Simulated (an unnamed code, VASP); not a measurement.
## One calculation of Y2SiF2, two programs

```
CELL_PARAMETERS angstrom
3.71081 0.00000 0.00000
0.00000 3.71081 0.00000
0.00000 0.00000 6.12254
ATOMIC_POSITIONS crystal
Y 0.00000 0.50000 0.82613
Y 0.50000 0.00000 0.82613
Si 0.50000 0.50000 0.10550
F 0.00000 0.50000 0.51306
F 0.50000 0.00000 0.51306
```

Alike in both runs: task single point; functional PBE; k mesh 6 × 6 × 4; occupations gaussian, width 0.1 eV; no spin polarisation.

|  | VASP | unnamed code |
| --- | --- | --- |
| version | VASP 6.6.1 | unnamed code |
| potentials or method | VASP PAW PBE potentials, release 64 (Y_sv, Si, F) | scalar-relativistic, plane waves, PAW |
| plane-wave cutoff (eV) | 520 | 420 |
| valence electrons in the cell | 40 | 40 |

```csv
,VASP,unnamed code,unnamed code less VASP
gap on the k mesh at the Fermi level (eV),none,none,-
rms of the force components (eV/Å),1.607,1.602,-0.0049
```

Atom by atom the forces differ by 0.037 eV/Å (rms over components). A gap of «none» marks a metal or a gap that the smearing closes. With one functional, cell and mesh, what is left measures potentials, basis and numerics.

Caveats: forces of over 1 eV/Å show positions far from the minimum, so gaps and moduli don't describe the material at rest.

Run times:

|  | VASP | unnamed code |
| --- | --- | --- |
| wall time | not given | 12 s |
| run on | 1 core | 1 thread |
| processor | Intel Xeon Platinum 8259CL (Skylake/Cascade Lake) | Arm Neoverse N1 |
| launch command | `mpirun -np 1 vasp_std > vasp.out` | `dft run input.yaml --threads 1 --pin off --max-ram 2560MiB --backend cpu --events-out ev --progress --plain --runs-dir out` |

Each run was timed once on a host shared with other jobs, which can slow it. A time includes anything else that the run computed. The unnamed code was a development build. These times show the scale of the cost.
